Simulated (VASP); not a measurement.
# LaSb (P6_3/mmc) in VASP: relaxation of shape and atoms at fixed volume with PBEsol

Aim: the relaxation of shape and atoms at fixed volume of LaSb with PBEsol.

All numbers are computed with VASP 6.6.1; they aren't measurements. Logs are shortened: lines on timing, memory, paths and dates and some standing lists are left out, and cuts for length are marked.

## Step 1: The cell of the first run

It takes space group P6_3/mmc (No. 194, hexagonal). The conventional cell has a = 5.558 Å, b = 5.558 Å, c = 6.466 Å, α = 90.00°, β = 90.00°, γ = 120.00°. La (site symmetry -6m2) has 5 Sb at 3.21 to 3.23 Å within 4.2 Å. Sb (site symmetry -6m2) has 5 La at 3.21 to 3.23 Å within 4.2 Å.

## Step 2: Relaxation of shape and atoms at fixed volume, PBEsol (43.24 Å³/atom)

INCAR

```
PREC = Accurate
ENCUT = 600
EDIFF = 1E-6
ISMEAR = 0
SIGMA = 0.05
LREAL = False
LASPH = True
NELM = 80
ALGO = Normal
ISIF = 4
LWAVE = False
LCHARG = False
GGA = PS
IBRION = 2
NSW = 60
EDIFFG = -0.01
```

KPOINTS

```
regular mesh
0
Gamma
  8 8 4
```

POSCAR

```
LaSb
1.0
    5.5576207935      0.0000000000      0.0000000000
   -2.7788103967      4.8130407918      0.0000000000
    0.0000000000      0.0000000000      6.4655320594
La Sb
2 2
Direct
    0.6666666667      0.3333333333      0.0626000000
    0.3333333333      0.6666666667      0.5626000000
    0.6666666667      0.3333333333      0.5626000000
    0.3333333333      0.6666666667      0.0626000000
```

Potentials or basis: VASP PAW PBE potentials, release 64 (La, Sb).

Started as:

```console
> cat potpaw_PBE.64/La/POTCAR potpaw_PBE.64/Sb/POTCAR > POTCAR
> mpirun -np 1 vasp_std > vasp.out
```

OUTCAR:

```text
PREC = Accurate
   ENCUT = 600
   EDIFF = 1E-6
   ISMEAR = 0
   LREAL = False
   LASPH = True
   NELM = 80
   ISIF = 4
   GGA = PS
   IBRION = 2
   NSW = 60
   EDIFFG = -0.01

 ion  position               nearest neighbor table
   1  0.667  0.333  0.063-   4 3.21   4 3.21   4 3.21   3 3.23   3 3.23
   2  0.333  0.667  0.563-   3 3.21   3 3.21   3 3.21   4 3.23   4 3.23
   3  0.667  0.333  0.563-   2 3.21   2 3.21   2 3.21   1 3.23   1 3.23
   4  0.333  0.667  0.063-   1 3.21   1 3.21   1 3.21   2 3.23   2 3.23

  LATTYP: Found a hexagonal cell.
 ALAT       =     5.5576207935
 C/A-ratio  =     1.1633632987

  Lattice vectors:

 A1 = (   5.5576207935,   0.0000000000,   0.0000000000)
 A2 = (  -2.7788103967,   4.8130407918,   0.0000000000)
 A3 = (   0.0000000000,   0.0000000000,   6.4655320594)

Analysis of symmetry for initial positions (statically):
=====================================================================
 Subroutine PRICEL returns:
 Original cell was already a primitive cell.

 Routine SETGRP: Setting up the symmetry group for a
 hexagonal supercell.

 Subroutine GETGRP returns: Found 24 space group operations
 (whereof  6 operations were pure point group operations)
 out of a pool of 24 trial point group operations.

The static configuration has the point symmetry C_3v.
 The point group associated with its full space group is D_6h.

Analysis of symmetry for dynamics (positions and initial velocities):
=====================================================================
 Subroutine PRICEL returns:
 Original cell was already a primitive cell.

 Routine SETGRP: Setting up the symmetry group for a
 hexagonal supercell.

 Subroutine GETGRP returns: Found 24 space group operations
 (whereof  6 operations were pure point group operations)
 out of a pool of 24 trial point group operations.

The dynamic configuration has the point symmetry C_3v.
 The point group associated with its full space group is D_6h.

 Subroutine INISYM returns: Found 24 space group operations
 (whereof  6 operations are pure point group operations),
 and found     1 'primitive' translations

----------------------------------------------------------------------------------------

                                     Primitive cell

  volume of cell :     172.9469

  direct lattice vectors                    reciprocal lattice vectors
     5.557620793  0.000000000  0.000000000     0.179933111  0.103884430  0.000000000
    -2.778810397  4.813040792  0.000000000     0.000000000  0.207768860  0.000000000
     0.000000000  0.000000000  6.465532059     0.000000000  0.000000000  0.154666312

  length of vectors
     5.557620793  5.557620793  6.465532059     0.207768860  0.207768860  0.154666312

  position of ions in fractional coordinates (direct lattice)
     0.666666667  0.333333333  0.062600000
     0.333333333  0.666666667  0.562600000
     0.666666667  0.333333333  0.562600000
     0.333333333  0.666666667  0.062600000

  ion indices of the primitive-cell ions
   primitive index   ion index
                 1           1
                 2           2
                 3           3
                 4           4

----------------------------------------------------------------------------------------

 KPOINTS: regular mesh

Automatic generation of k-mesh.
 Grid dimensions read from file:
 generate k-points for:    8    8    4

 Generating k-lattice:

  Cartesian coordinates                     Fractional coordinates (reciprocal lattice)
[... 59 lines left out ...]
   NELM   =     80;   NELMIN=  2; NELMDL= -5     # of ELM steps
   EDIFF  = 0.1E-05   stopping-criterion for ELM
   LREAL  =      F    real-space projection
   EDIFFG = -.1E-01   stopping-criterion for IOM
   NSW    =     60    number of steps for IOM
   IBRION =      2    ionic relax: 0-MD 1-quasi-New 2-CG
   NFREE  =      1    steps in history (QN), initial steepest desc. (CG)
   ISIF   =      4    stress and relaxation
   ISYM   =      2    0-nonsym 1-usesym 2-fastsym
   POTIM  = 0.5000    time-step for ionic-motion
   TEBEG  =    0.0;   TEEND  =   0.0 temperature during run
   PSTRESS=    0.0 pullay stress
   NELECT =      32.0000    total number of electrons
   NUPDOWN=      -1.0000    fix difference up-down
   EMIN   =  10.00;   EMAX   =-10.00  energy-range for DOS
   EFERMI =   0.00;   METHOD = LEGACY
   ISMEAR =     0;   SIGMA  =   0.05  broadening in eV -4-tet -1-fermi 0-gaus
   EFERMI_NEDOS =   21; number of points for ismear=-14 and -15
   IALGO  =     38    algorithm
   IMIX   =      4    mixing-type and parameters
     AMIX     =   0.40;   BMIX     =  1.00
     AMIX_MAG =   1.60;   BMIX_MAG =  1.00
  volume/ion in A,a.u.               =      43.24       291.78
  Fermi-wavevector in a.u.,A,eV,Ry     =   0.932869  1.762866 11.840392  0.870244
  Thomas-Fermi vector in A             =   2.059511
   LORBIT       =      0    0 simple, 1 ext, 2 COOP (PROOUT), +10 PAW based schemes
   GGA     = PS    functional components
   LHFCALC =     F    Hartree Fock is set to
   AEXX    =    0.0000 exact exchange contribution
   IVDW    =     0    specifies the selected vdW correction
   LEPSILON=     F    determine dielectric tensor
   LRPA    =     F    only Hartree local field effects (RPA)
 conjugate gradient relaxation of ions
 non-spin polarized calculation
 Gauss-broadening in eV      SIGMA  =   0.05
  energy-cutoff  :      600.00
  volume of cell :      172.95
 maximum number of plane-waves:      5822
 NGX is ok and might be reduce to    48
   NGX = 23   NGY = 23   NGZ = 25

--------------------------------------- Ionic step        1  -------------------------------------------

 number of electron      32.0000000 magnetization

 Free energy of the ion-electron system (eV)
  ---------------------------------------------------
  ext. energy  EPLUGINS =         0.00000000
  ---------------------------------------------------
  free energy    TOTEN  =       -23.57490108 eV

  energy without entropy =      -23.57448365  energy(sigma->0) =      -23.57469236

------------------------ aborting loop because EDIFF is reached ----------------------------------------

  FORCE on cell =-STRESS in cart. coord.  units (eV):
  Direction    XX          YY          ZZ          XY          YZ          ZX
  --------------------------------------------------------------------------------------
  -------------------------------------------------------------------------------------
  Total       -1.5382504     -1.5382504     -1.7139737     -0.0000000     -0.0000000      0.0000000
  in kB      -14.2503290    -14.2503290    -15.8782272     -0.0000000     -0.0000000      0.0000000
  external PRESSURE =     -14.7929618 kB  Pullay stress =       0.0000000 kB

 VOLUME and BASIS-vectors are now :
 -----------------------------------------------------------------------------
  energy-cutoff  :      600.00
  volume of cell :      172.95
      direct lattice vectors                 reciprocal lattice vectors
     5.557620793  0.000000000  0.000000000     0.179933111  0.103884430  0.000000000
    -2.778810397  4.813040792  0.000000000     0.000000000  0.207768860  0.000000000
     0.000000000  0.000000000  6.465532059     0.000000000  0.000000000  0.154666312

 POSITION                                       TOTAL-FORCE (eV/Angst)
 -----------------------------------------------------------------------------------
      2.77881      1.60435      0.40474         0.000000      0.000000     -0.000000
     -0.00000      3.20869      3.63751        -0.000000      0.000000      0.000000
      2.77881      1.60435      3.63751         0.000000     -0.000000     -0.000000
     -0.00000      3.20869      0.40474        -0.000000      0.000000     -0.000000
 -----------------------------------------------------------------------------------
    total drift:                                0.000000     -0.000000     -0.000039

  FREE ENERGIE OF THE ION-ELECTRON SYSTEM (eV)
  ---------------------------------------------------
  free  energy   TOTEN  =       -23.5749010785 eV

  energy  without entropy=      -23.5744836513  energy(sigma->0) =      -23.57469236

--------------------------------------- Ionic step        2  -------------------------------------------

 number of electron      32.0000000 magnetization

 Free energy of the ion-electron system (eV)
  ---------------------------------------------------
  ext. energy  EPLUGINS =         0.00000000
  ---------------------------------------------------
  free energy    TOTEN  =       -23.57501006 eV

  energy without entropy =      -23.57459195  energy(sigma->0) =      -23.57480100

 E-fermi :   4.6128     XC(G=0):  -8.3060

 val. band max:        4.4939245995   @ k =   0.1250  -0.0000   0.0000
 cond. band min:       4.6470022485   @ k =   0.3750   0.2500   0.0000
 fundamental gap:      0.1530776489
 Fermi energy:         4.6128170760

 k-point     1 :       0.0000    0.0000    0.0000
  band No.  band energies     occupation
      1     -28.3302      2.00000
      2     -28.3094      2.00000
      3     -12.1066      2.00000
      4     -12.0684      2.00000
      5     -12.0684      2.00000
      6     -11.9890      2.00000
[... 541 lines left out ...]
     19       6.2291      0.00000
     20       6.2330      0.00000

 [... further k-points ...]
[... 5 lines left out ...]
  --------------------------------------------------------------------------------------
  -------------------------------------------------------------------------------------
  Total       -1.5857211     -1.5857211     -1.5360874     -0.0000000     -0.0000000      0.0000000
  in kB      -14.6900972    -14.6900972    -14.2302909     -0.0000000     -0.0000000      0.0000000
  external PRESSURE =     -14.5368284 kB  Pullay stress =       0.0000000 kB

 VOLUME and BASIS-vectors are now :
 -----------------------------------------------------------------------------
  energy-cutoff  :      600.00
  volume of cell :      172.95
      direct lattice vectors                 reciprocal lattice vectors
     5.561549732 -0.000000000  0.000000000     0.179805998  0.103811041 -0.000000000
    -2.780774866  4.816443353 -0.000000000     0.000000000  0.207622083  0.000000000
     0.000000000 -0.000000000  6.456400177     0.000000000  0.000000000  0.154885071

 POSITION                                       TOTAL-FORCE (eV/Angst)
 -----------------------------------------------------------------------------------
      2.78077      1.60548      0.40417         0.000000      0.000000     -0.000000
     -0.00000      3.21096      3.63237        -0.000000      0.000000      0.000000
      2.78077      1.60548      3.63237         0.000000     -0.000000      0.000000
     -0.00000      3.21096      0.40417         0.000000      0.000000      0.000000
 -----------------------------------------------------------------------------------
    total drift:                                0.000000     -0.000000     -0.000041

  FREE ENERGIE OF THE ION-ELECTRON SYSTEM (eV)
  ---------------------------------------------------
  free  energy   TOTEN  =       -23.5750100551 eV

  energy  without entropy=      -23.5745919504  energy(sigma->0) =      -23.57480100

 reached required accuracy - stopping structural energy minimisation
```

It took 6.2 min on 1 thread of Intel Xeon Platinum 8259CL at 2.50GHz (Skylake/Cascade Lake), shared host; peak memory 0.45 GiB.

What came out:

```
Free energy               : -23.5750 eV
Energy gained by relaxing : 0.0 meV/atom
Ionic steps               : 2
Pressure after relaxing   : -1.5 GPa
Band gap on the k mesh    : zero (bands 16 and 17 overlap by 0.07 eV)
```

The path:
| step | energy change (eV) | largest force (eV/Å) | pressure (GPa) | volume (Å³) |
| --- | --- | --- | --- | --- |
| 1 | 0.0000 | 0.0000 | -1.48 | 172.95 |
| 2 | -0.0001 | 0.0000 | -1.45 | 172.95 |

Final structure:
```
CELL_PARAMETERS angstrom
5.56155 0.00000 0.00000
-2.78077 4.81644 0.00000
0.00000 0.00000 6.45640
ATOMIC_POSITIONS crystal
La 0.66667 0.33333 0.06260
La 0.33333 0.66667 0.56260
Sb 0.66667 0.33333 0.56260
Sb 0.33333 0.66667 0.06260
```

Caveat: semilocal functionals underestimate gaps, and a narrow one can read as zero; the PAW data sets were made with another functional, which shifts forces and pressure a little; spin-orbit coupling is left out, which moves the levels of the heavy elements.

The gap in the log of VASP goes by the Fermi energy; the results here count the filled bands.